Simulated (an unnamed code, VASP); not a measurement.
# Ge6H (H-terminated Ge(111)) in two plane-wave programs, part 2 of 2

Wanted: the spread between two codes on one cell, functional and k mesh.  The structure shown is the end of the VASP relaxation below.

VASP 6.6.1 and the unnamed code.

So far: Set-up; VASP: relaxation, PBE.

## Step 3: unnamed code: single point, PBE

Level of this step: the unnamed code beside VASP: Kohn-Sham DFT, plane waves, PBE (unnamed code).

The unnamed code runs on its default PAW (the set named soft_2) files.

The same cell, functional, mesh and smearing now go to the unnamed code, which takes its cutoff from its data sets.

input.yaml reads:

```yaml
crystal:
  lattice:
    - [4.09342654, 0.0, 0.0]
    - [2.04671327, 3.54501137, 0.0]
    - [0.0, 0.0, 36.66691105]
  atoms:
    - { symbol: Ge, position: [0.0, 0.0, 0.26170497] }
    - { symbol: Ge, position: [0.33333333, 0.33333333, 0.28328229] }
    - { symbol: Ge, position: [0.33333333, 0.33333333, 0.35135852] }
    - { symbol: Ge, position: [0.66666667, 0.66666667, 0.37417574] }
    - { symbol: Ge, position: [0.66666667, 0.66666667, 0.442639] }
    - { symbol: Ge, position: [0.0, 0.0, 0.46572944] }
    - { symbol: Ge, position: [0.0, 0.0, 0.53427056] }
    - { symbol: Ge, position: [0.33333333, 0.33333333, 0.557361] }
    - { symbol: Ge, position: [0.33333333, 0.33333333, 0.62582426] }
    - { symbol: Ge, position: [0.66666667, 0.66666667, 0.64864148] }
    - { symbol: Ge, position: [0.66666667, 0.66666667, 0.71671771] }
    - { symbol: Ge, position: [0.0, 0.0, 0.73829503] }
    - { symbol: H, position: [0.0, 0.0, 0.21875644] }
    - { symbol: H, position: [0.0, 0.0, 0.78124356] }
hamiltonian:
  xc: pbe
  pseudopotentials: { kind: paw }
kpoints:
  mp_grid: { grid: [9, 9, 1] }
scf:
  occupations: { method: gaussian, width: 0.03 }
  n_extra_bands: 7
efield:
  axis: 3
  dipole_correction: true
  ramp_width: 0.04
output:
  forces: true
  eigenvalues: true
```

Run with:

```console
> dft run input.yaml --threads 4 --pin off --max-ram 9216MiB --backend cpu --events-out ev --progress --plain --runs-dir out
```

Numbers of over 12 decimals in the logs are rounded to 6 here.

Log:

```text
scf.n_extra_bands = 7 over 85 filled bands (N_el = 170.0): the run solves 92 bands
Engine: dft, aarch64-unknown-linux-gnu
Pseudopotentials: kind: paw
Pseudopotential: Ge, paw, valence charge 14, recommended cutoff 420 eV (normal), Ge.paw
Pseudopotential: H, paw, valence charge 1, recommended cutoff 420 eV (normal), H.paw
Functional definition: PBE
  parameter kappa = 0.804
  parameter beta = 0.066725
  exchange = pbe_x(kappa = kappa, mu = beta*pi^2/3)
  correlation = pbe_c(beta = beta)
Crystal: 14 atoms, lattice volume = 532.082 Å³
Basis set: ecut = 420 eV, 10299 PW (Γ), exchange–correlation on 60×60×500 points (8 copies of the dense FFT grid, shifted against one another)
Bands: 92, of which v1, the nominal top of the filled ones, is band 85 counted from 1 (84 counted from 0)
Symmetry: 6 space group operations
k-points: 12 of 81 (time reversal used)
Non-local potential: Ge, projectors of the file, l = 0: 2, l = 1: 2, l = 2: 3, l = 3: 1
Non-local potential: H, projectors of the file, l = 0: 2, l = 1: 1
PAW form: soft (Blöchl's): semilocal exchange-correlation on the pseudo side does not see the compensation charge
PAW one-centre angular grid: Ge, 590 points (default); XC on 64 Gauss nodes
PAW one-centre angular grid: H, 110 points (default); XC on 64 Gauss nodes
Initial density: superposition of atomic densities (neutral atoms: chi_scale 0, normalization atom), corrected by the library's trained network
Initial wavefunctions: pseudopotential atomic-orbital guess
Functional: x = pbe(κ = 0.804, μ = 0.219515), c = pbe(β = 0.066725)
SCF iter   1: F=—  HF=-51571.023078 eV  |F-HF|=—  |Δ(HF+E_count)|=         —  Δρ=1.39e-3  dr2=4.41e-2  ethr=1.77e-3  p=-0.000 e·Å  D=-7.45e-14 V/Å  ΔV_dip=0.00 eV  dr2_dipole=1.88e-7  V_vac-E_F(+/−)=4.49/4.49 eV  ⟨swp⟩=6.1  Hψ=4118  notcnv=0
efield: sawtooth ramp at fractional position 0.9800 (placed from the atoms, in the widest stretch of the axis that holds none; the zero of the levels goes with the place), width 0.0400; the density the first Hamiltonian is built on has a dipole p = -0.000 e·Å; the dipole correction subtracts the counter field D = -7.45e-14 V/Å, which shifts the + side's vacuum level by +0.00 eV against the − side's; the planar-averaged density in the ramp window peaks in size at 6.9e-6 e/Å³
preconditioner: auto → LDOS  [insulator: Δε(μ)=0.117 eV  Ē_g=20.783 eV  σ=0.030 eV  W_gap=0.58  n_scr=128 (ndim 8)  ℏωp=21.0 eV  f_vac=0.436  D(μ)=1.19/eV (n_scr^D=6)  ε∞_Penn≈2.0  β→1.0]
SCF iter   2: F=—  HF=-51571.024789 eV  |F-HF|=—  |Δ(HF+E_count)|=   1.71e-3  Δρ=1.04e-3  dr2=5.98e-2  ethr=2.60e-5  p=-0.000 e·Å  D=-1.19e-5 V/Å  ΔV_dip=0.00 eV  dr2_dipole=1.02e-7  V_vac-E_F(+/−)=4.51/4.51 eV  ⟨swp⟩=3.0  Hψ=1924  notcnv=0  defer=20
SCF iter   3: F=—  HF=-51571.019941 eV  |F-HF|=—  |Δ(HF+E_count)|=   4.85e-3  Δρ=5.86e-4  dr2=1.93e-2  ethr=2.60e-5  p=-0.000 e·Å  D=-6.43e-6 V/Å  ΔV_dip=0.00 eV  dr2_dipole=4.06e-8  V_vac-E_F(+/−)=4.29/4.29 eV  ⟨swp⟩=3.3  Hψ=1469  notcnv=0  defer=20
SCF iter   4: F=—  HF=-51571.017107 eV  |F-HF|=—  |Δ(HF+E_count)|=   2.83e-3  Δρ=1.55e-4  dr2=9.94e-4  ethr=1.14e-5  p=-0.000 e·Å  D=-4.69e-6 V/Å  ΔV_dip=0.00 eV  dr2_dipole=1.42e-8  V_vac-E_F(+/−)=4.37/4.37 eV  ⟨swp⟩=1.8  Hψ=1351  notcnv=0  defer=20
SCF iter   5: F=—  HF=-51571.016959 eV  |F-HF|=—  |Δ(HF+E_count)|=   1.48e-4  Δρ=3.38e-5  dr2=1.92e-5  ethr=5.85e-7  p=-0.000 e·Å  D=-3.57e-6 V/Å  ΔV_dip=0.00 eV  dr2_dipole=6.43e-9  V_vac-E_F(+/−)=4.38/4.38 eV  ⟨swp⟩=2.0  Hψ=1321  notcnv=0  defer=20
SCF iter   6: F=—  HF=-51571.016939 eV  |F-HF|=—  |Δ(HF+E_count)|=   1.97e-5  Δρ=1.73e-5  dr2=6.21e-6  ethr=1.13e-8  p=-0.000 e·Å  D=-1.68e-6 V/Å  ΔV_dip=0.00 eV  dr2_dipole=1.56e-9  V_vac-E_F(+/−)=4.38/4.38 eV  ⟨swp⟩=2.6  Hψ=2034  notcnv=0  defer=20
SCF iter   7: F=—  HF=-51571.016938 eV  |F-HF|=—  |Δ(HF+E_count)|=   8.62e-7  Δρ=5.17e-6  dr2=1.79e-7  ethr=3.65e-9  p=-0.000 e·Å  D=-1.14e-6 V/Å  ΔV_dip=0.00 eV  dr2_dipole=6.43e-10  V_vac-E_F(+/−)=4.38/4.38 eV  ⟨swp⟩=2.8  Hψ=2022  notcnv=0  defer=20
SCF iter   8: F=-51571.016939 eV  HF=-51571.016939 eV  |F-HF|=9.81e-9  |Δ(HF+E_count)|=   1.06e-7  Δρ=1.61e-6  dr2=1.74e-8  ethr=5.88e-11  p=-0.000 e·Å  D=-6.03e-7 V/Å  ΔV_dip=0.00 eV  dr2_dipole=1.78e-10  V_vac-E_F(+/−)=4.38/4.38 eV  ⟨swp⟩=9.9  Hψ=4169  notcnv=0
SCF 1 converged in 8 iterations: F = -51571.016939 eV  dr2 = 1.74e-8
  greatest PAW one-centre occupation: 0.998 electrons in one spin orbital (limit 2), on the Ge atom at site 0 (counted from 0), in its partial waves of l = 2
SCF converged after 8 iterations
Free energy (F): -51571.016939 eV
Harris-Foulkes:  -51571.016939 eV  (|F-HF|=9.81e-9)
Internal energy: -51571.016423 eV  (E = F + TS)
E sigma→0 (E₀):  -51571.016681 eV
Entropy (-TS):   -0.000516 eV (-0.037 meV/atom)
Fermi energy:    2.260549 eV
Dipole field:    D = 0.000010 V/Å  (p = 0.000031 e·Å, saw-weighted, corrected)
Work function:   Φ+ = 4.3835 eV   Φ− = 4.3838 eV
Levels:          The Fermi level and band energies are counted from a zero that moves with the ramp; work functions are not
--- Per-component energies (eV) ---
  E_band       = -2826.996924
  E_kinetic    = 1353.769627
  E_local      = -254571.408899  (includes V_loc(G=0)·N_el)
  E_nonlocal   = 5022.444668
  E_hartree    = 124956.803491
  E_xc         = -919.132474
  E_vxc        = -790.787840  (∫ρ·V_xc dr)
  E_paw        = -24238.469501  (= ΣΔE_a)
  E_vpaw       = -3754.646117  (= ΣTr[D̂ρ^β])
  E_aug_tail   = 0.001542  (compensation charges beyond the density's cutoff)
  E_efield     = 0.000000  (sawtooth field / dipole correction)
  E_vefield    = 0.000000  (∫n·V_field dr)
  E_ewald      = 96824.975123
  E_smearing   = -0.000516  (= −TS)
  E_closure    = 0.000000  (closes the sum)
  Σ components = -51571.016939   (vs F -51571.016939, Δ=0.00e0)
--- Forces (eV/Å), atoms counted from 1 ---
  atom   1  Ge    -0.00000000     0.00000000    -0.11802296
  atom   2  Ge    -0.00000000    -0.00000000     0.00789634
  atom   3  Ge     0.00000000     0.00000000     0.00102022
  atom   4  Ge    -0.00000000    -0.00000000     0.03010118
  atom   5  Ge    -0.00000000     0.00000000     0.03021249
  atom   6  Ge     0.00000000    -0.00000000    -0.01964556
  atom   7  Ge    -0.00000000     0.00000000     0.01964718
  atom   8  Ge     0.00000000    -0.00000000    -0.03021285
  atom   9  Ge    -0.00000000     0.00000000    -0.03009859
  atom  10  Ge    -0.00000000    -0.00000000    -0.00102207
  atom  11  Ge    -0.00000000     0.00000000    -0.00789402
  atom  12  Ge     0.00000000    -0.00000000     0.11802093
  atom  13  H      0.00000000    -0.00000000     0.20656419
  atom  14  H     -0.00000000     0.00000000    -0.20656435
  max |Σ_I F_I| component: 2.13e-6 eV/Å
--- Band table (eV; the first three rows and the last of 12) ---
  k-point 0: bands = [... 81 lower, 1.9938, 1.9938, 2.2441, 2.2441, 2.2638, 2.3637, 2.4672, 2.6440, ... 3 higher]
  k-point 1: bands = [... 81 lower, 1.4722, 1.6829, 1.7878, 2.0471, 3.3139, 3.4232, 3.5047, 3.6536, ... 3 higher]
  k-point 2: bands = [... 81 lower, 0.9988, 1.3038, 1.3345, 1.6048, 3.2048, 3.6720, 3.8391, 3.8681, ... 3 higher]
  k-point 11: bands = [... 81 lower, -0.1937, -0.0181, 0.0661, 0.0661, 4.0578, 4.0578, 4.0710, 4.8054, ... 3 higher]
```

The job ended after 16 s (4 threads of Arm Neoverse V1, shared host; peak memory 1.4 GiB; 63 s of CPU time).

## Step 4: Side by side

Known differences besides the PAW data sets themselves: the data sets hold 170 valence electrons in the unnamed code (default PAW (the set named soft_2) files) and 50 in VASP; the cutoff is 420 eV in the unnamed code and 320 eV in VASP (PREC = Normal, projectors in real space); VASP leaves aspherical gradient terms in its spheres out (LASPH is not set), the unnamed code keeps them. Total energies have different zeros and are not compared.

At this near-relaxed geometry the largest component of a force difference is 179 meV/Å.

## Step 5: What moves the difference

The difference is large enough to ask for its cause, so further runs change the set-up of one program at a time, as the table lists.

| run | r.m.s. force difference (meV/Å) |
| --- | --- |
| as above | 46 |
| norm-conserving potentials (cutoff 1061 eV) | 46 |

The further unnamed-code run took 73 s on 4 threads of Arm Neoverse V1, shared host.

## Step 6: unnamed code: band structure, PBE

The same path points are solved in both programs, so levels can be compared one by one.

input.yaml reads:

```yaml
crystal:
  lattice:
    - [4.0934265369, 0.0, 0.0]
    - [2.0467132684, 3.5450113694, 0.0]
    - [0.0, 0.0, 36.666911051]
  atoms:
    - { symbol: Ge, position: [0.0, 0.0, 0.261704972] }
    - { symbol: Ge, position: [0.33333333, 0.33333333, 0.2832822904] }
    - { symbol: Ge, position: [0.33333333, 0.33333333, 0.3513585219] }
    - { symbol: Ge, position: [0.66666667, 0.66666667, 0.3741757417] }
    - { symbol: Ge, position: [0.66666667, 0.66666667, 0.4426390032] }
    - { symbol: Ge, position: [0.0, 0.0, 0.4657294368] }
    - { symbol: Ge, position: [0.0, 0.0, 0.5342705632] }
    - { symbol: Ge, position: [0.33333333, 0.33333333, 0.5573609968] }
    - { symbol: Ge, position: [0.33333333, 0.33333333, 0.6258242583] }
    - { symbol: Ge, position: [0.66666667, 0.66666667, 0.6486414781] }
    - { symbol: Ge, position: [0.66666667, 0.66666667, 0.7167177096] }
    - { symbol: Ge, position: [0.0, 0.0, 0.738295028] }
    - { symbol: H, position: [0.0, 0.0, 0.2187564406] }
    - { symbol: H, position: [0.0, 0.0, 0.7812435594] }
hamiltonian:
  xc: pbe
  pseudopotentials: { kind: paw }
kpoints:
  mp_grid: { grid: [9, 9, 1] }
  band_path:
    path:
      - [0.0, 0.0, 0.0]
      - [0.0, -0.03846, 0.0]
      - [0.0, -0.07692, 0.0]
      - [0.0, -0.15385, 0.0]
      - [0.0, -0.19231, 0.0]
      - [0.0, -0.26923, 0.0]
      - [0.0, -0.30769, 0.0]
      - [0.0, -0.34615, 0.0]
      - [0.0, -0.42308, 0.0]
      - [0.0, -0.46154, 0.0]
      - [0.0, -0.5, 0.0]
      - [0.02564, -0.48718, 0.0]
      - [0.05128, -0.47436, 0.0]
      - [0.10256, -0.44872, 0.0]
      - [0.12821, -0.4359, 0.0]
      - [0.17949, -0.41026, 0.0]
      - [0.20513, -0.39744, 0.0]
      - [0.25641, -0.37179, 0.0]
      - [0.28205, -0.35897, 0.0]
      - [0.30769, -0.34615, 0.0]
      - [0.33333, -0.33333, 0.0]
      - [0.30769, -0.30769, 0.0]
      - [0.25641, -0.25641, 0.0]
      - [0.23077, -0.23077, 0.0]
      - [0.20513, -0.20513, 0.0]
      - [0.15385, -0.15385, 0.0]
      - [0.12821, -0.12821, 0.0]
      - [0.07692, -0.07692, 0.0]
      - [0.05128, -0.05128, 0.0]
      - [0.0, 0.0, 0.0]
    npoints: 1
scf:
  occupations: { method: gaussian, width: 0.03 }
  n_extra_bands: 13
efield:
  axis: 3
  dipole_correction: true
  ramp_width: 0.04
output:
  forces: true
  eigenvalues: true
```

Log:

```text
[...]
Crystal: 14 atoms, lattice volume = 532.082 Å³
Basis set: ecut = 420 eV, 10299 PW (Γ), exchange–correlation on 60×60×500 points (8 copies of the dense FFT grid, shifted against one another)
Bands: 98, of which v1, the nominal top of the filled ones, is band 85 counted from 1 (84 counted from 0)
Symmetry: 6 space group operations
[...]
k-point 0: bands = [... 81 lower, 1.9938, 1.9938, 2.2441, 2.2441, 2.2639, 2.3637, 2.4672, 2.6440, ... 9 higher]
  k-point 1: bands = [... 81 lower, 1.4722, 1.6829, 1.7879, 2.0471, 3.3139, 3.4232, 3.5047, 3.6536, ... 9 higher]
  k-point 2: bands = [... 81 lower, 0.9988, 1.3038, 1.3345, 1.6048, 3.2048, 3.6720, 3.8391, 3.8681, ... 9 higher]
  k-point 11: bands = [... 81 lower, -0.1937, -0.0181, 0.0661, 0.0661, 4.0578, 4.0578, 4.0710, 4.8054, ... 9 higher]
[key lines of the parts left out:]
SCF converged after 8 iterations
Free energy (F): -51571.016939 eV
Fermi energy:    2.260558 eV
Dipole field:    D = 0.000011 V/Å  (p = 0.000032 e·Å, saw-weighted, corrected)
Work function:   Φ+ = 4.3835 eV   Φ− = 4.3839 eV
```

Elapsed: 47 s, on 4 threads; peak memory 1.9 GiB.

## Step 7: VASP: band structure, PBE

The same cell, functional, mesh and smearing now go to VASP, with its own data sets and cutoff.

INCAR reads:

```
SYSTEM = Ge6H
PREC = Normal
ENCUT = 320
EDIFF = 1E-06
NELM = 120
ISMEAR = 0
SIGMA = 0.03
LREAL = Auto
ALGO = Fast
GGA = PE
NBANDS = 39
LORBIT = 11
LWAVE = .FALSE.
LCHARG = .TRUE.
KPAR = 4
IDIPOL = 3
LDIPOL = .TRUE.
DIPOL = 0.5 0.5 0.5
LVHAR = .TRUE.
LVACPOTAV = .TRUE.
NEDOS = 1500
```

POSCAR reads:

```
Ge6H
1.0
    4.0934265369      0.0000000000      0.0000000000
    2.0467132684      3.5450113694      0.0000000000
    0.0000000000      0.0000000000     36.6669110510
Ge H
12 2
Direct
    0.0000000000      0.0000000000      0.2617049720
    0.3333333300      0.3333333300      0.2832822904
    0.3333333300      0.3333333300      0.3513585219
    0.6666666700      0.6666666700      0.3741757417
    0.6666666700      0.6666666700      0.4426390032
    0.0000000000      0.0000000000      0.4657294368
    0.0000000000      0.0000000000      0.5342705632
    0.3333333300      0.3333333300      0.5573609968
    0.3333333300      0.3333333300      0.6258242583
    0.6666666700      0.6666666700      0.6486414781
    0.6666666700      0.6666666700      0.7167177096
    0.0000000000      0.0000000000      0.7382950280
    0.0000000000      0.0000000000      0.2187564406
    0.0000000000      0.0000000000      0.7812435594
```

KPOINTS reads:

```
Automatic mesh
0
Gamma
9 9 1
0 0 0
```

KPOINTS_OPT reads:

```
Line mode
14
Line-mode
Reciprocal
  0.00000000   0.00000000   0.00000000 GAMMA
  0.00000000  -0.50000000   0.00000000 M

  0.00000000  -0.50000000   0.00000000 M
  0.33333333  -0.33333333   0.00000000 K

  0.33333333  -0.33333333   0.00000000 K
  0.00000000   0.00000000   0.00000000 GAMMA
```

The projector-augmented-wave data sets are Ge and H (PBE family, release 64).

Run with:

```console
> mpirun -np 4 vasp_std
```

Log:

```text
[... set-up lines as in an earlier step ...]
 entering main loop
       N       E                     dE             d eps       ncg     rms          rms(c)
DAV:   1     0.190429449247E+03    0.19043E+03   -0.12786E+04   936   0.658E+02
DAV:   2    -0.399545000660E+02   -0.23038E+03   -0.22111E+03  1329   0.141E+02
DAV:   3    -0.604041394306E+02   -0.20450E+02   -0.20166E+02  1171   0.450E+01
DAV:   4    -0.609606866288E+02   -0.55655E+00   -0.55417E+00  1257   0.814E+00
[...]
RMM:  21    -0.600779705231E+02   -0.39501E-05   -0.14361E-07   578   0.104E-03    0.251E-04
RMM:  22    -0.600779716301E+02   -0.11070E-05   -0.49489E-08   447   0.854E-04    0.235E-04
RMM:  23    -0.600779718220E+02   -0.19197E-06   -0.11745E-08   358   0.792E-04
 -----------------------------------------------------------------------------
|                                                                             |
|           W    W    AA    RRRRR   N    N  II  N    N   GGGG   !!!           |
|           W    W   A  A   R    R  NN   N  II  NN   N  G    G  !!!           |
[...]
1 F= -.60077972E+02 E0= -.60077768E+02  d E =-.406880E-03
 Start KPOINTS_OPT (optional k-point list driver)
k-point batch [1-12\42]
       N       E                     dE             ncg
DAV:   1    -0.159700824640E+03   -0.49902E+04      936
DAV:   2    -0.280706696839E+04   -0.26474E+04     1287
DAV:   3    -0.307509061853E+04   -0.26802E+03     1186
DAV:   4    -0.308366643597E+04   -0.85758E+01     1336
DAV:   5    -0.308383768649E+04   -0.17125E+00     1233
DAV:   6    -0.308384540187E+04   -0.77154E-02     1360
DAV:   7    -0.308384560638E+04   -0.20451E-03     1273
DAV:   8    -0.308384561239E+04   -0.60136E-05     1144
DAV:   9    -0.308384561269E+04   -0.30204E-06      888
[...]
k-point batch [37-42\42]
       N       E                     dE             ncg
DAV:   1     0.529542593283E+04   -0.57103E+03      468
DAV:   2     0.394352841172E+04   -0.13519E+04      645
DAV:   3     0.379889137334E+04   -0.14464E+03      625
DAV:   4     0.379371593066E+04   -0.51754E+01      680
DAV:   5     0.379358764161E+04   -0.12829E+00      656
DAV:   6     0.379358352628E+04   -0.41153E-02      720
DAV:   7     0.379358345040E+04   -0.75875E-04      656
DAV:   8     0.379358344677E+04   -0.36318E-05      616
DAV:   9     0.379358344658E+04   -0.19646E-06      456
```

From OUTCAR (step 7):

```text
  Total       -0.8994653     -0.8994653     -1.3028031      0.0000000      0.0000000     -0.0000000
  in kB       -2.7084200     -2.7084200     -3.9229287      0.0000000      0.0000000     -0.0000000
  external PRESSURE =      -3.1132563 kB  Pullay stress =       0.0000000 kB

 POSITION                                       TOTAL-FORCE (eV/Angst)
 -----------------------------------------------------------------------------------
      0.00000      0.00000      9.59591         0.000000     -0.000000     -0.016393
      2.04671      1.18167     10.38709         0.000000      0.000000      0.008025
      2.04671      1.18167     12.88323        -0.000000      0.000000      0.011180
      4.09343      2.36334     13.71987         0.000000     -0.000000     -0.001189
      4.09343      2.36334     16.23020         0.000000      0.000000      0.011841
      0.00000      0.00000     17.07686        -0.000000      0.000000     -0.003199
      0.00000      0.00000     19.59005        -0.000000     -0.000000      0.003199
      2.04671      1.18167     20.43671        -0.000000     -0.000000     -0.011841
      2.04671      1.18167     22.94704        -0.000000      0.000000      0.001189
      4.09343      2.36334     23.78368         0.000000     -0.000000     -0.011180
      4.09343      2.36334     26.27982        -0.000000     -0.000000     -0.008025
      0.00000      0.00000     27.07100        -0.000000      0.000000      0.016393
      0.00000      0.00000      8.02112        -0.000000     -0.000000      0.028045
      0.00000      0.00000     28.64579        -0.000000      0.000000     -0.028045
 -----------------------------------------------------------------------------------
    total drift:                               -0.000000      0.000000      0.000000

  FREE ENERGIE OF THE ION-ELECTRON SYSTEM (eV)
  ---------------------------------------------------
  free  energy   TOTEN  =       -60.0779718220 eV

  energy  without entropy=      -60.0775649421  energy(sigma->0) =      -60.07776838

[... 2 parts as in an earlier step ...]

[... 1 further part left out ...]
[key lines of the parts left out:]
E-fermi :  -0.1869
```

## Step 8: Side by side

Compared:

| quantity | unnamed code | VASP | difference |
| --- | --- | --- | --- |
| gap over the path points (eV) | 0.020 | 0.036 | -0.016 |

Levels at points of the path, from each program's valence-band top (eV; 4 filled, then empty):

| k (reciprocal lattice) | unnamed code | VASP |
| --- | --- | --- |
| 0.000 0.000 0.000 | -0.25 -0.25 0.00 0.00 0.02 0.12 0.22 | -0.25 -0.25 0.00 0.00 0.04 0.12 0.22 |
| 0.000 -0.038 0.000 | -0.49 -0.33 -0.28 -0.03 0.35 0.43 0.52 | -0.48 -0.34 -0.28 -0.03 0.34 0.43 0.53 |
| 0.000 -0.077 0.000 | -0.66 -0.47 -0.35 -0.10 0.78 0.87 0.90 | -0.67 -0.47 -0.36 -0.10 0.78 0.87 0.90 |
| 0.000 -0.154 0.000 | -0.94 -0.69 -0.62 -0.35 1.11 1.54 1.60 | -0.95 -0.69 -0.62 -0.36 1.11 1.53 1.59 |
| 0.000 -0.192 0.000 | -1.11 -0.82 -0.78 -0.51 1.04 1.59 1.66 | -1.12 -0.83 -0.79 -0.52 1.04 1.58 1.65 |
| 0.000 -0.269 0.000 | -1.44 -1.12 -1.10 -0.83 0.82 1.20 1.42 | -1.45 -1.13 -1.11 -0.83 0.82 1.18 1.41 |
| 0.000 -0.308 0.000 | -1.58 -1.26 -1.24 -0.97 0.72 1.06 1.29 | -1.59 -1.27 -1.25 -0.97 0.72 1.04 1.27 |
| 0.000 -0.346 0.000 | -1.71 -1.38 -1.36 -1.09 0.63 0.96 1.19 | -1.72 -1.39 -1.37 -1.09 0.63 0.95 1.18 |
| 0.000 -0.423 0.000 | -1.88 -1.54 -1.53 -1.25 0.50 0.91 1.10 | -1.89 -1.55 -1.54 -1.26 0.50 0.90 1.09 |
| 0.000 -0.462 0.000 | -1.92 -1.58 -1.57 -1.30 0.47 0.94 1.09 | -1.93 -1.59 -1.58 -1.30 0.47 0.93 1.07 |

At this near-relaxed geometry the largest component of a force difference is 179 meV/Å. Among the levels compared (up to four filled and three empty ones at each point), filled levels agree within 15 meV and empty ones within 18 meV.

## Step 9: Further runs

The difference is large enough to ask for its cause, so further runs change the set-up of one program at a time, as the table lists.

| run | r.m.s. force difference (meV/Å) |
| --- | --- |
| as above | 46 |
| norm-conserving potentials (cutoff 1061 eV) | 46 |

The further unnamed-code run took 3.1 min on 4 threads of Arm Neoverse V1, shared host.

## Step 10: Outcome

```
r.m.s. force difference (single point, PBE)   : 46 meV/Å
r.m.s. force difference (band structure, PBE) : 46 meV/Å
```

The r.m.s. force difference is 46 meV/Å (band structure, PBE), beyond the 12 meV/Å picked in this series as the mark of a large difference. For single point, PBE: no further run halves the r.m.s. force difference; only the unnamed code's side was varied. For band structure, PBE: no further run halves the r.m.s. force difference; only the unnamed code's side was varied. 2 further runs on this material are not shown. Differences of this kind measure data sets and numerical settings, not the functional's error against experiment.

[Lines on the potential files, build, host, timing and source positions are cut from VASP's logs without a mark.]

[Logs are printed without paths, hosts, clocks, repeated set-up lines and the standing remarks that a program may print on its own settings, such as how far it seeks lower states.]

[Hosts, paths, dates, database ids (printed as entryN), source tags and the programs' standing remarks are cut or masked in the printed files.]
